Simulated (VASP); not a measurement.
Computed with PBE GGA, VASP's PBE PAW potentials (set 64) (plane waves; VASP).

The input files of a VASP run:

### POSCAR
```
BP
1
    0.0000000000     2.3289870000     2.3289870000
    2.3289870000     0.0000000000     2.3289870000
    2.3289870000     2.3289870000     0.0000000000
B P
1 1
Direct
  0.0000000000   0.0000000000   0.0000000000
  0.2500000000   0.2500000000   0.2500000000
```

**INCAR**
```
ALGO  =  Exact
EDIFF  =  1E-8
ENCUT  =  500
GGA  =  PE
ISMEAR  =  0
LASPH  =  .TRUE.
LCHARG  =  .FALSE.
LOPTICS  =  .TRUE.
LREAL  =  .FALSE.
LWAVE  =  .TRUE.
NBANDS  =  648
NELM  =  1
PREC  =  Normal
SIGMA  =  0.01
SYSTEM  =  BP
```

**KPOINTS**
```
Automatic mesh
0
Gamma
4 4 4
0 0 0
```

POTCAR, in this order: B_GW P_GW (PBE.64 set). Program: vasp_std. Read from the step before: WAVECAR.

Output of the run:

OSZICAR:
```
       N       E                     dE             d eps       ncg     rms          rms(c)
DIA:   1    -0.127009940790E+02   -0.12701E+02    0.00000E+00     0   0.000E+00
   1 F= -.12700994E+02 E0= -.12700994E+02  d E =0.000000E+00
 imaginary and real dielectric function
```

### OUTCAR
```


 plasma frequency squared (from intraband transitions) (eV^2)
  --------------------------------------------------------------------------------------
       0.000       0.000       0.000
       0.000       0.000       0.000
       0.000       0.000       0.000

 plasma frequency squared (from interband transitions, int dw w eps(2)(w)) (eV^2)
  --------------------------------------------------------------------------------------
     502.645       0.000      -0.000       0.000      -0.000       0.000
      -0.000      -0.000     502.645       0.000      -0.000      -0.000
      -0.000      -0.000      -0.000       0.000     502.645       0.000
```
(Selected blocks of OUTCAR.)

OUTCAR:
```
 val. band max:        6.2900812795   @ k =   0.0000   0.0000   0.0000

 cond. band min:       7.7553602197   @ k =   0.5000   0.5000   0.0000



 k-point     1 :       0.0000    0.0000    0.0000
  band No.  band energies     occupation
      1      -8.4993      2.00000
      2       6.2901      2.00000
      3       6.2901      2.00000
      4       6.2901      2.00000
      5       9.5756      0.00000
      6       9.5756      0.00000
      7       9.5756      0.00000
      8      12.5052      0.00000
      9      17.3046      0.00000
     10      18.0843      0.00000
     11      18.0843      0.00000
     12      21.5484      0.00000
     13      21.5484      0.00000
     14      21.5484      0.00000
     15      27.0404      0.00000
     16      35.0916      0.00000
     17      35.0916      0.00000
     18      35.0916      0.00000
     19      41.1671      0.00000
     20      41.1671      0.00000
     21      41.1671      0.00000
     22      42.1909      0.00000
     23      42.1909      0.00000
     24      47.3502      0.00000
     25      47.3502      0.00000
     26      47.3502      0.00000
     27      57.9018      0.00000
     28      57.9018      0.00000
     29      57.9018      0.00000
     30      57.9653      0.00000
     31      59.1577      0.00000
     32      59.1577      0.00000
     33      59.6917      0.00000
     34      59.6917      0.00000
     35      59.6917      0.00000
     36      66.4121      0.00000
     37      66.4121      0.00000
     38      66.4121      0.00000
     39      67.4679      0.00000
     40      67.9193      0.00000
     41      67.9193      0.00000
     42      68.9920      0.00000
     43      68.9920      0.00000
     44      68.9920      0.00000
     45      69.0461      0.00000
     46      69.0461      0.00000
     47      69.0461      0.00000
     48      70.2079      0.00000
     49      70.2079      0.00000
     50      70.2079      0.00000
     51      75.3002      0.00000
     52      75.3002      0.00000
...
```

This step diagonalises the Hamiltonian once, at the density of the orbitals read in, to get many empty bands. Its total energy is a sound PBE energy only if those orbitals were converged.

The compound is BP in the zinc blende structure. This cell is one point of a volume scan, at 1.08 of the reference volume. The k-mesh is coarse (spacing up to 0.58 per Å, 2π included), so the numbers may not be converged in it.
